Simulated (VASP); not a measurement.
OSZICAR of a VASP run on Sr (fcc):

File OSZICAR:
```
       N       E                     dE             d eps       ncg     rms          rms(c)
DAV:   1     0.327255512645E+02    0.32726E+02   -0.55561E+03  1896   0.105E+03
DAV:   2     0.761005621145E+00   -0.31965E+02   -0.31451E+02  2443   0.170E+02
DAV:   3     0.351869631662E-01   -0.72582E+00   -0.70248E+00  2361   0.213E+01
DAV:   4     0.230368166129E-01   -0.12150E-01   -0.12139E-01  2576   0.232E+00
DAV:   5     0.227943197648E-01   -0.24250E-03   -0.24243E-03  2358   0.200E-01    0.179E+01
DAV:   6     0.752538932642E-01    0.52460E-01   -0.54056E-02  2598   0.159E+00    0.105E+01
DAV:   7     0.908261455215E-01    0.15572E-01   -0.75922E-02  2580   0.170E+00    0.863E-01
DAV:   8     0.906017059979E-01   -0.22444E-03   -0.45032E-03  2035   0.618E-01    0.293E-01
DAV:   9     0.906409101299E-01    0.39204E-04   -0.10955E-04  2588   0.944E-02    0.641E-02
DAV:  10     0.906452150980E-01    0.43050E-05   -0.13273E-05  2444   0.498E-02    0.198E-02
DAV:  11     0.906457450976E-01    0.53000E-06   -0.41092E-07  1154   0.479E-03
   1 F= 0.69530649E+01 E0= 0.69534869E+01  d E =0.695306E+01
       N       E                     dE             d eps       ncg     rms          rms(c)
DAV:   1    -0.775035783834E+01   -0.78410E+01   -0.24811E+02  2108   0.136E+02    0.775E+01
DAV:   2     0.657252909177E+00    0.84076E+01   -0.11603E+01  2036   0.285E+01    0.127E+01
DAV:   3     0.228701965968E+01    0.16298E+01   -0.38614E+00  2580   0.145E+01    0.180E+01
DAV:   4     0.232479690278E+01    0.37777E-01   -0.12187E+00  2571   0.687E+00    0.736E+00
DAV:   5     0.221752770619E+01   -0.10727E+00   -0.14735E-01  2759   0.235E+00    0.160E+00
DAV:   6     0.218909349955E+01   -0.28434E-01   -0.16725E-02  2900   0.151E+00    0.104E+00
DAV:   7     0.218508596106E+01   -0.40075E-02   -0.17932E-02  2692   0.879E-01    0.407E-01
DAV:   8     0.218523792570E+01    0.15196E-03   -0.54103E-04  2579   0.228E-01    0.751E-02
DAV:   9     0.218521712697E+01   -0.20799E-04   -0.49859E-05  2040   0.927E-02    0.225E-02
DAV:  10     0.218521806229E+01    0.93532E-06   -0.11229E-06  1714   0.121E-02
   2 F= 0.70175815E+01 E0= 0.70181747E+01  d E =0.645165E-01
       N       E                     dE             d eps       ncg     rms          rms(c)
DAV:   1    -0.185232111694E+01   -0.40375E+01   -0.62817E+01  2317   0.650E+01    0.284E+01
DAV:   2     0.515076486787E+00    0.23674E+01   -0.64202E+00  2573   0.212E+01    0.705E+00
DAV:   3     0.108816046909E+01    0.57308E+00   -0.22164E+00  2692   0.937E+00    0.738E+00
DAV:   4     0.977490357782E+00   -0.11067E+00   -0.14710E-01  2880   0.273E+00    0.434E+00
DAV:   5     0.906534725453E+00   -0.70956E-01   -0.27870E-01  2751   0.392E+00    0.133E+00
DAV:   6     0.906560628739E+00    0.25903E-04   -0.38985E-03  2808   0.535E-01    0.385E-01
DAV:   7     0.906076288243E+00   -0.48434E-03   -0.64861E-04  2362   0.314E-01    0.808E-02
DAV:   8     0.906077012706E+00    0.72446E-06   -0.17817E-05  2501   0.345E-02    0.497E-02
DAV:   9     0.906078574037E+00    0.15613E-05   -0.47358E-07  1109   0.650E-03    0.780E-03
DAV:  10     0.906078776662E+00    0.20262E-06   -0.90991E-08   953   0.354E-03
   3 F= 0.67639035E+01 E0= 0.67638631E+01  d E =-.189161E+00
       N       E                     dE             d eps       ncg     rms          rms(c)
DAV:   1     0.945250902075E+00    0.39172E-01   -0.10754E-01  2619   0.269E+00    0.730E-01
DAV:   2     0.949408841040E+00    0.41579E-02   -0.70246E-03  2431   0.663E-01    0.208E-01
DAV:   3     0.950156319589E+00    0.74748E-03   -0.41084E-03  2532   0.428E-01    0.127E-01
DAV:   4     0.950011564537E+00   -0.14476E-03   -0.99931E-05  2875   0.745E-02    0.709E-02
DAV:   5     0.949899580998E+00   -0.11198E-03   -0.19594E-04  2743   0.958E-02    0.223E-02
DAV:   6     0.949891905658E+00   -0.76753E-05   -0.75941E-06  2616   0.350E-02    0.651E-03
DAV:   7     0.949891853728E+00   -0.51929E-07   -0.16321E-07   946   0.413E-03
   4 F= 0.67634389E+01 E0= 0.67634024E+01  d E =-.189626E+00
```

Problem. Which electronic solver shows in the log?

Solution. It is blocked Davidson (ALGO = Normal, or the opening steps of other solvers). The INCAR had ALGO = Normal.

Problem. Can the final energy be trusted as converged?

Solution. Self-consistency was reached. It stopped with EDIFF = 1E-6, NELM = 100, NSW = 40 and EDIFFG = -0.02 after 4 ionic steps (PBE GGA, plane waves, VASP's PBE PAW potentials (set 64)). Energy and stress use the plane-wave basis of the starting cell.

The material is elemental Sr, held in the fcc structure, which is not its stable phase at the pressure applied here. This run relaxes it under an external pressure of 45 GPa. Symmetry was kept, so distortions that lower it aren't found.
